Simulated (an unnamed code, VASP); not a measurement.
## Se (linear Se chain) in two plane-wave programs

One calculation is typed for both programs; each brings its own data sets. How far apart do they land? The cell is taken from a series of runs on this material, whose earlier steps may have relaxed, scaled, displaced or heated it; both programs get it as it stands.

Program: the unnamed code. Level of theory: plane waves, with VASP 6.6.1 beside it; PBE. Results are calculated unless marked as measured.

## (1) The structure

The cell holds 13 atoms: 13 Se. Its edges and angles: a = 7.500 Å, b = 7.500 Å, c = 33.335 Å, α = 90.0°, β = 90.0°, γ = 90.0°. Vacuum lies along a and b. The structure's axis is c.

Structure file:

```cif
data_structure
_symmetry_space_group_name_H-M 'P 1'
_symmetry_Int_Tables_number 1
_cell_length_a 7.5000
_cell_length_b 7.5000
_cell_length_c 33.3347
_cell_angle_alpha 90.000
_cell_angle_beta 90.000
_cell_angle_gamma 90.000
_cell_volume 1875.08
loop_
_atom_site_label
_atom_site_type_symbol
_atom_site_fract_x
_atom_site_fract_y
_atom_site_fract_z
_atom_site_occupancy
Se1 Se 0.50000 0.50000 0.00000 1
Se2 Se 0.50000 0.50000 0.07115 1
Se3 Se 0.50000 0.50000 0.14231 1
Se4 Se 0.50000 0.50000 0.21346 1
Se5 Se 0.50000 0.50000 0.28462 1
Se6 Se 0.50000 0.50000 0.35577 1
Se7 Se 0.50000 0.50000 0.50192 1
Se8 Se 0.50000 0.50000 0.57308 1
Se9 Se 0.50000 0.50000 0.64423 1
Se10 Se 0.50000 0.50000 0.71538 1
Se11 Se 0.50000 0.50000 0.78654 1
Se12 Se 0.50000 0.50000 0.85769 1
Se13 Se 0.50000 0.50000 0.92885 1
```

## (2) the unnamed code: single point, PBE, pair 1

The unnamed code runs on its default PAW (the set named soft_2) files.

With cell and atoms fixed, the geometry can't cause a difference; cores, projectors, grids and the points listed under the comparison can.

input.yaml

```yaml
crystal:
  lattice:
    - [7.5, 0.0, 0.0]
    - [0.0, 7.5, 0.0]
    - [0.0, 0.0, 33.3347356106]
  atoms:
    - { symbol: Se, position: [0.5, 0.5, 0.0] }
    - { symbol: Se, position: [0.5, 0.5, 0.071154089] }
    - { symbol: Se, position: [0.5, 0.5, 0.142308178] }
    - { symbol: Se, position: [0.5, 0.5, 0.213462267] }
    - { symbol: Se, position: [0.5, 0.5, 0.284616355] }
    - { symbol: Se, position: [0.5, 0.5, 0.355770444] }
    - { symbol: Se, position: [0.5, 0.5, 0.501921378] }
    - { symbol: Se, position: [0.5, 0.5, 0.573075467] }
    - { symbol: Se, position: [0.5, 0.5, 0.644229556] }
    - { symbol: Se, position: [0.5, 0.5, 0.715383645] }
    - { symbol: Se, position: [0.5, 0.5, 0.786537733] }
    - { symbol: Se, position: [0.5, 0.5, 0.857691822] }
    - { symbol: Se, position: [0.5, 0.5, 0.928845911] }
kpoints:
  mp_grid: { grid: [1, 1, 4] }
scf:
  occupations: { method: fermi_dirac, width: 0.05 }
hamiltonian:
  xc: pbe
output:
  transmission:
    e_range: [-2, 2]
    de: 0.035
    kmesh: [1, 1]
    reduced_basis: true
    leads: [[12, 0]]
  dos: { projected: true, e_range: [-4, 3] }
  write_potential: true
  write_density: true
  volumetric_format: npy
```

The run is started by

```sh
dft run input.yaml --threads 4 --pin off --max-ram 8192MiB --backend cpu --events-out ev --progress --plain --runs-dir out
```

Numbers of over 12 decimals in the logs are rounded to 6 here.

Output:

```text
Engine: dft, x86_64-unknown-linux-gnu
Pseudopotentials: kind: paw
Pseudopotential: Se, paw, valence charge 16, recommended cutoff 420 eV (normal), Se.paw
Functional definition: PBE
  parameter kappa = 0.804
  parameter beta = 0.066725
  exchange = pbe_x(kappa = kappa, mu = beta*pi^2/3)
  correlation = pbe_c(beta = beta)
Crystal: 13 atoms, lattice volume = 1875.079 Å³
Basis set: ecut = 420 eV, 36679 PW (Γ)
Bands: 125, of which v1, the nominal top of the filled ones, is band 104 counted from 1 (103 counted from 0)
Symmetry: 16 space group operations
Space group: P4/mmm (ITA 123), of the structure as read, at distance tolerance 1.2e-4 Å
k-points: 3 of 4
Non-local potential: Se, projectors of the file, l = 0: 2, l = 1: 2, l = 2: 3, l = 3: 1
PAW form: soft (Blöchl's): semilocal exchange-correlation on the pseudo side does not see the compensation charge
PAW one-centre angular grid: Se, 590 points (default); XC on 64 Gauss nodes
Initial density: superposition of atomic densities (neutral atoms: chi_scale 0, normalization atom), corrected by the library's trained network
Initial wavefunctions: pseudopotential atomic-orbital guess
Functional: x = pbe(κ = 0.804, μ = 0.219515), c = pbe(β = 0.066725)
SCF iter   1: F=—  HF=-71089.903381 eV  |F-HF|=—  |Δ(HF+E_count)|=         —  Δρ=5.32e-3  dr2=7.31e0  ethr=1.77e-3  ⟨swp⟩=6.0  Hψ=1250  notcnv=0  defer=6
preconditioner: auto → LDOS  [insulator: Δε(μ)=0.134 eV  Ē_g=7.737 eV  σ=0.050 eV  W_gap=0.54  n_scr=208 (ndim 8)  ℏωp=7.1 eV  f_vac=0.728  D(μ)=13.44/eV (n_scr^D=48)  ε∞_Penn≈1.8  β→1.0]
SCF iter   2: F=—  HF=-71089.714035 eV  |F-HF|=—  |Δ(HF+E_count)|=   1.89e-1  Δρ=2.58e-3  dr2=1.84e-1  ethr=1.77e-3  ⟨swp⟩=2.0  Hψ=469  notcnv=0  defer=17
SCF iter   3: F=—  HF=-71089.690917 eV  |F-HF|=—  |Δ(HF+E_count)|=   2.31e-2  Δρ=1.32e-3  dr2=2.87e-1  ethr=8.84e-5  ⟨swp⟩=2.0  Hψ=518  notcnv=0  defer=17
SCF iter   4: F=—  HF=-71089.677675 eV  |F-HF|=—  |Δ(HF+E_count)|=   1.32e-2  Δρ=4.76e-4  dr2=1.54e-2  ethr=8.84e-5  ⟨swp⟩=2.0  Hψ=488  notcnv=0  defer=17
SCF iter   5: F=—  HF=-71089.675937 eV  |F-HF|=—  |Δ(HF+E_count)|=   1.74e-3  Δρ=1.58e-4  dr2=1.52e-3  ethr=7.41e-6  ⟨swp⟩=2.0  Hψ=500  notcnv=0  defer=17
SCF iter   6: F=—  HF=-71089.675945 eV  |F-HF|=—  |Δ(HF+E_count)|=   7.68e-6  Δρ=5.74e-5  dr2=1.65e-4  ethr=7.33e-7  ⟨swp⟩=2.0  Hψ=440  notcnv=0  defer=17
SCF iter   7: F=—  HF=-71089.675940 eV  |F-HF|=—  |Δ(HF+E_count)|=   5.51e-6  Δρ=1.99e-5  dr2=1.75e-5  ethr=7.91e-8  ⟨swp⟩=2.0  Hψ=440  notcnv=0  defer=17
SCF iter   8: F=—  HF=-71089.675459 eV  |F-HF|=—  |Δ(HF+E_count)|=   4.80e-4  Δρ=6.29e-6  dr2=2.48e-6  ethr=8.41e-9  ⟨swp⟩=2.0  Hψ=405  notcnv=0  defer=17
SCF iter   9: F=—  HF=-71089.675460 eV  |F-HF|=—  |Δ(HF+E_count)|=   5.74e-7  Δρ=3.01e-6  dr2=8.74e-7  ethr=1.19e-9  ⟨swp⟩=2.0  Hψ=361  notcnv=0  defer=17
SCF iter  10: F=-71089.675460 eV  HF=-71089.675460 eV  |F-HF|=1.62e-8  |Δ(HF+E_count)|=   2.39e-8  Δρ=1.36e-6  dr2=3.58e-8  ethr=4.81e-11  ⟨swp⟩=11.3  Hψ=1262  notcnv=0
SCF 1 converged in 10 iterations: F = -71089.675460 eV  dr2 = 3.58e-8
  greatest PAW one-centre occupation: 1.000 electrons in one spin orbital (limit 2), on the Se atom at site 12 (counted from 0), in its partial waves of l = 2
transmission: 42 of 252 steps passed
transmission: 84 of 252 steps passed
[...]
transmission: 252 of 252 steps passed
WARN: The output density's exchange-correlation potential varies sharply where the density is thin. Do not read a vacuum level from v_tot or v_xc, or from such a field of the output density. On a cell that repeats whose density bears no net charge and no dipole along the vacuum's axis use v_es (v_loc + v_h of the components); under efield.dipole_correction with no amplitude use v_es + v_field, which holds any externa [...]
SCF converged after 10 iterations
Free energy (F): -71089.675460 eV
Harris-Foulkes:  -71089.675460 eV  (|F-HF|=1.62e-8)
Internal energy: -71089.565062 eV  (E = F + TS)
E sigma→0 (E₀):  -71089.620261 eV
Entropy (-TS):   -0.110398 eV (-8.492 meV/atom)
Fermi energy:    -3.199994 eV
--- Per-component energies (eV) ---
  E_band       = -7343.765261
  E_kinetic    = 1509.875037
  E_local      = -64957.764135  (includes V_loc(G=0)·N_el)
  E_nonlocal   = -7727.366375
  E_hartree    = 31126.530745
  E_xc         = -1333.305352
  E_vxc        = -1246.422574  (∫ρ·V_xc dr)
  E_paw        = -24857.597689  (= ΣΔE_a)
  E_vpaw       = 2824.859913  (= ΣTr[D̂ρ^β])
  E_aug_tail   = -0.007837  (compensation charges beyond the density's cutoff)
  E_ewald      = -4849.929456
  E_smearing   = -0.110398  (= −TS)
  E_closure    = -0.000000  (closes the sum)
  Σ components = -71089.675460   (vs F -71089.675460, Δ=0.00e0)
--- Band table (eV) ---
  k-point 0: bands = [... 100 lower, -3.7803, -3.7803, -3.3081, -3.3081, -3.0615, -2.9663, -2.9663, -2.5920, ... 17 higher]
  k-point 1: bands = [... 100 lower, -3.7741, -3.7741, -3.3168, -3.3168, -3.1103, -2.9577, -2.9577, -2.5971, ... 17 higher]
  k-point 2: bands = [... 100 lower, -3.7679, -3.7679, -3.3254, -3.3254, -3.1582, -2.9493, -2.9493, -2.6022, ... 17 higher]
--- Transmission ---
  basis      : 497 plane waves across, 42 finite elements along
  points     : 1, standing for a mesh of 1 x 1
  filling    : by the input's occupations and mesh, since the crystals that have channels conduct as metals do. If one of these is a semiconductor, that mesh has misplaced its level
  energies   : 115 from -2.000000 to 1.990000 eV about the Fermi level, 0.035000 eV apart; the leads are filled to 0.000000 eV, and channels, transmission and decay are at -0.005000 eV
  crystal 0  : Se1, at the sites [12, 0], period 2.3719 Å, over 30.83 Å; its Hamiltonian steps by up to 85.2 meV: too much for a lead, lay more layers or, if its atoms are ordered, name the step of that order
    offset         : up to 0.0000 Å between an atom of the period and one for which it stands
    filled         : 92.9 meV over the level at which it is neutral
    channels       : 3.000000e0 a spin
    conductance    : 4.1323e14 S/m² at 300 K; may be off by some 0.0 % by where its bands' edges are placed, 0.0 % from the distance to neutral
  junction   : crystal 0 to crystal 0, -1.88 to 29.08 Å
    transmission   : 2.423033e-2 a spin
    error estimate : 5.613548e-6 a spin from the reduction of the transverse basis, at the most 2.672720e-5 at 0.835000 eV
    conductance    : 3.3541e12 S/m² at 300 K (3.3566e12 on every other energy)
    error estimate : 0.1 % from the energy spacing and 0.0 % from band edges of the leads and from resonances (wavevectors taken as independent; lower de), 0.0 % from the reduction of the transverse basis, 20.7 % from the steps of its leads' Hamiltonians or their offsets (lay more layers), 11.3 % from the distance to neutral
    resistance     : 2.9572e-1 Ω µm² beyond half of each lead's own
```

The job ended after 29 s (4 threads of Intel Xeon Platinum 8488C (Sapphire Rapids), shared host; peak memory 3.4 GiB).

The column dr2 measures how far the density is from self-consistency, as an energy; F and HF (Harris–Foulkes) agree once it is small.

## (3) VASP: single point, PBE, pair 1

The same cell, functional, mesh and smearing now go to VASP, with its own data sets.

Lines of VASP's logs that name or quote its potential files are left out.

INCAR

```
SYSTEM = Se
PREC = Accurate
ENCUT = 400
EDIFF = 1E-06
NELM = 120
ISMEAR = -1
SIGMA = 0.05
LREAL = .FALSE.
ALGO = Normal
GGA = PE
NBANDS = 52
LORBIT = 11
LWAVE = .FALSE.
LCHARG = .FALSE.
ISIF = 2
LASPH = .TRUE.
GGA_COMPAT = .FALSE.
EFERMI = MIDGAP
KPAR = 2
```

POSCAR

```
Se
1.0
    7.5000000000      0.0000000000      0.0000000000
    0.0000000000      7.5000000000      0.0000000000
    0.0000000000      0.0000000000     33.3347356106
Se
13
Direct
    0.5000000000      0.5000000000      0.0000000000
    0.5000000000      0.5000000000      0.0711540890
    0.5000000000      0.5000000000      0.1423081775
    0.5000000000      0.5000000000      0.2134622665
    0.5000000000      0.5000000000      0.2846163550
    0.5000000000      0.5000000000      0.3557704440
    0.5000000000      0.5000000000      0.5019213780
    0.5000000000      0.5000000000      0.5730754670
    0.5000000000      0.5000000000      0.6442295555
    0.5000000000      0.5000000000      0.7153836445
    0.5000000000      0.5000000000      0.7865377330
    0.5000000000      0.5000000000      0.8576918220
    0.5000000000      0.5000000000      0.9288459110
```

KPOINTS

```
Automatic mesh
0
Gamma
1 1 4
0 0 0
```

The projector-augmented-wave data sets are Se (PBE family, release 64).

The run is started by

```sh
mpirun -np 4 vasp_std
```

Output:

```text
[banner, memory and clock lines left out]
running    4 mpi-ranks, on    1 nodes
 distrk:  each k-point on    2 cores,    2 groups
 distr:  one band on    1 cores,    2 groups

 POSCAR found type information on POSCAR Se
 POSCAR found :  1 types and      13 ions
 LDA part: xc-table for (Slater+PW92), standard interpolation
 POSCAR, INCAR and KPOINTS ok, starting setup
 FFT: planning ... GRIDC
 FFT: planning ... GRID_SOFT
 FFT: planning ... GRID
 WAVECAR not read
 entering main loop
       N       E                     dE             d eps       ncg     rms          rms(c)
DAV:   1     0.586500048805E+03    0.58650E+03   -0.19267E+04   312   0.814E+02
DAV:   2     0.858011857808E+02   -0.50070E+03   -0.48456E+03   496   0.171E+02
DAV:   3    -0.326328837405E+02   -0.11843E+03   -0.11742E+03   380   0.854E+01
DAV:   4    -0.373861873852E+02   -0.47533E+01   -0.46594E+01   364   0.223E+01
DAV:   5    -0.374704597911E+02   -0.84272E-01   -0.83293E-01   428   0.266E+00    0.110E+01
DAV:   6    -0.377611741730E+02   -0.29071E+00   -0.48408E-01   484   0.488E+00    0.780E+00
DAV:   7    -0.416229512723E+02   -0.38618E+01   -0.43845E+00   556   0.131E+01    0.862E+00
DAV:   8    -0.382732339261E+02    0.33497E+01   -0.19407E+00   576   0.117E+01    0.458E+00
DAV:   9    -0.373676690589E+02    0.90556E+00   -0.42042E-01   456   0.490E+00    0.192E+00
DAV:  10    -0.372538856773E+02    0.11378E+00   -0.30197E-01   360   0.202E+00    0.801E-01
DAV:  11    -0.372452445739E+02    0.86411E-02   -0.53310E-02   400   0.755E-01    0.543E-01
DAV:  12    -0.372435631563E+02    0.16814E-02   -0.11211E-03   384   0.120E-01    0.491E-01
DAV:  13    -0.372410070715E+02    0.25561E-02   -0.21288E-03   392   0.160E-01    0.412E-01
DAV:  14    -0.372338680628E+02    0.71390E-02   -0.56550E-03   452   0.428E-01    0.283E-01
[...]
DAV:  22    -0.372359424796E+02   -0.10073E-03   -0.11265E-05   408   0.101E-02    0.157E-02
DAV:  23    -0.372359573035E+02   -0.14824E-04   -0.54381E-07   264   0.264E-03    0.126E-02
DAV:  24    -0.372359899586E+02   -0.32655E-04   -0.49562E-06   328   0.742E-03    0.432E-03
DAV:  25    -0.372360041635E+02   -0.14205E-04   -0.15599E-06   264   0.414E-03    0.272E-03
DAV:  26    -0.372360141945E+02   -0.10031E-04   -0.72797E-07   244   0.238E-03    0.210E-03
DAV:  27    -0.372360189199E+02   -0.47254E-05   -0.24342E-07   264   0.152E-03    0.103E-03
DAV:  28    -0.372360223629E+02   -0.34430E-05   -0.35618E-07   236   0.132E-03    0.842E-04
DAV:  29    -0.372360233433E+02   -0.98043E-06   -0.90229E-08   248   0.706E-04
   1 F= -.37236023E+02 E0= -.37181911E+02  d E =-.108224E+00
```

OUTCAR, selected parts (step 3):

```text
ion  position               nearest neighbor table
   1  0.500  0.500  0.000-   2 2.37  13 2.37
   2  0.500  0.500  0.071-   3 2.37   1 2.37
   3  0.500  0.500  0.142-   2 2.37   4 2.37
   4  0.500  0.500  0.213-   5 2.37   3 2.37
   5  0.500  0.500  0.285-   4 2.37   6 2.37
   6  0.500  0.500  0.356-   5 2.37
   7  0.500  0.500  0.502-   8 2.37
   8  0.500  0.500  0.573-   9 2.37   7 2.37
   9  0.500  0.500  0.644-   8 2.37  10 2.37
  10  0.500  0.500  0.715-  11 2.37   9 2.37
  11  0.500  0.500  0.787-  10 2.37  12 2.37
  12  0.500  0.500  0.858-  11 2.37  13 2.37
  13  0.500  0.500  0.929-   1 2.37  12 2.37

  LATTYP: Found a simple tetragonal cell.
 ALAT       =     7.5000000000
 C/A-ratio  =     4.4446314147

 Subroutine GETGRP returns: Found 16 space group operations
 (whereof  8 operations were pure point group operations)

The static configuration has the point symmetry C_4v.
 The point group associated with its full space group is D_4h.

 Found      3 irreducible k-points:

   k-points           NKPTS =      3   k-points in BZ     NKDIM =      3   number of bands    NBANDS=     52

   dimension x,y,z NGX =    50 NGY =   50 NGZ =  224
   dimension x,y,z NGXF=   100 NGYF=  100 NGZF=  448

   ENCUT  =  400.0 eV  29.40 Ry    5.42 a.u.  12.23 12.23 54.36*2*pi/ulx,y,z

   NELECT =      78.0000    total number of electrons

 k-points in reciprocal lattice and weights: Automatic mesh
   0.00000000  0.00000000  0.00000000       0.250
   0.00000000  0.00000000  0.25000000       0.500
   0.00000000  0.00000000  0.50000000       0.250

 average (electrostatic) potential at core
       1 -62.6569       2 -62.6078       3 -62.5772       4 -62.8596       5 -62.9151
       6 -62.0866       7 -62.0866       8 -62.9151       9 -62.8596      10 -62.5772
      11 -62.6078      12 -62.6569      13 -62.8193

 E-fermi :  -3.9949

 k-point     1 :       0.0000    0.0000    0.0000
  band No.  band energies     occupation
    ...
     35      -5.0331      2.00000
     36      -4.5777      1.99998
     37      -4.5777      1.99998
     38      -4.1050      1.80057
     39      -4.1050      1.80057
     40      -3.8536      0.11182
     41      -3.7633      0.01925
     42      -3.7633      0.01925
     43      -3.3888      0.00001
     44      -3.3888      0.00001
    ...

 k-point     2 :       0.0000    0.0000    0.2500
  band No.  band energies     occupation
    ...
     35      -5.0374      2.00000
     36      -4.5715      1.99998
     37      -4.5715      1.99998
     38      -4.1137      1.82986
     39      -4.1137      1.82986
     40      -3.9026      0.27234
     41      -3.7547      0.01624
     42      -3.7547      0.01624
     43      -3.3939      0.00001
     44      -3.3939      0.00001
    ...

 k-point     3 :       0.0000    0.0000    0.5000
  band No.  band energies     occupation
    ...
     36      -4.5652      1.99998
     37      -4.5652      1.99998
     38      -4.1223      1.85483
     39      -4.1223      1.85483
     40      -3.9505      0.58239
     41      -3.7462      0.01373
     42      -3.7462      0.01373
     43      -3.3990      0.00001
     44      -3.3990      0.00001
     45      -3.1464      0.00000
    ...

  Total        0.8366349      0.8366349     -7.7839256      0.0000000      0.0000000      0.0000000
  in kB        0.7148699      0.7148699     -6.6510424      0.0000000      0.0000000      0.0000000
  external PRESSURE =      -1.7404342 kB  Pullay stress =       0.0000000 kB

  energy-cutoff  :      400.00
  volume of cell :     1875.08
      direct lattice vectors                 reciprocal lattice vectors
     7.500000000  0.000000000  0.000000000     0.133333333  0.000000000  0.000000000
     0.000000000  7.500000000  0.000000000     0.000000000  0.133333333  0.000000000
     0.000000000  0.000000000 33.334735611     0.000000000  0.000000000  0.029998738

 POSITION                                       TOTAL-FORCE (eV/Angst)
 -----------------------------------------------------------------------------------
      3.75000      3.75000      0.00000         0.000000     -0.000000      0.022682
      3.75000      3.75000      2.37190         0.000000     -0.000000     -0.616726
      3.75000      3.75000      4.74381         0.000000     -0.000000      1.053705
      3.75000      3.75000      7.11571         0.000000     -0.000000     -0.857181
      3.75000      3.75000      9.48761         0.000000      0.000000      1.897173
      3.75000      3.75000     11.85951         0.000000      0.000000     -1.582224
      3.75000      3.75000     16.73142         0.000000      0.000000      1.582224
      3.75000      3.75000     19.10332         0.000000     -0.000000     -1.897173
      3.75000      3.75000     21.47522         0.000000      0.000000      0.857181
      3.75000      3.75000     23.84712        -0.000000      0.000000     -1.053705
      3.75000      3.75000     26.21903         0.000000      0.000000      0.616726
      3.75000      3.75000     28.59093         0.000000      0.000000     -0.022682
      3.75000      3.75000     30.96283         0.000000     -0.000000     -0.000000
 -----------------------------------------------------------------------------------
    total drift:                                0.000000     -0.000000      0.000025

  FREE ENERGIE OF THE ION-ELECTRON SYSTEM (eV)
  ---------------------------------------------------
  free  energy   TOTEN  =       -37.2360233433 eV

  energy  without entropy=      -37.1277994726  energy(sigma->0) =      -37.18191141

 total charge
# of ion       s       p       d       tot
------------------------------------------
    1        1.502   2.168   0.053   3.723
    2        1.513   2.150   0.055   3.718
    3        1.501   2.176   0.052   3.729
    4        1.516   2.129   0.058   3.703
    5        1.507   2.122   0.061   3.689
    6        1.497   2.155   0.020   3.672
    7        1.497   2.155   0.020   3.672
    8        1.507   2.122   0.061   3.689
    9        1.516   2.129   0.058   3.703
   10        1.501   2.176   0.052   3.729
   11        1.513   2.150   0.055   3.718
   12        1.502   2.168   0.053   3.723
   13        1.516   2.128   0.059   3.702
--------------------------------------------------
tot         19.587  27.926   0.655  48.168
```

## (4) Differences

Known differences besides the potentials themselves: the data sets hold 208 valence electrons in the unnamed code (on its default PAW (the set named soft_2) files) and 78 in VASP; the cutoff is 420 eV in the unnamed code and 400 eV in VASP. Total energies have different zeros and are not compared.

The two programs side by side:

```csv
quantity,unnamed code,VASP,difference
gap on the k mesh (eV),0.150,0.154,-0.005
```

A gap on the mesh is an upper bound, since the band edges may lie between its points.

(Continued in part 2 of 2.)

[Lines on the potential files, build, host, timing and source positions are cut from VASP's logs without a mark.]

[Logs are printed without paths, hosts, clocks, repeated set-up lines and the standing remarks that a program may print on its own settings, such as how far it seeks lower states.]

[Hosts, paths, dates, database ids (printed as entryN), source tags and the programs' standing remarks are cut or masked in the printed files.]

[VASP runs that did not converge can be left out without a line of their own.]
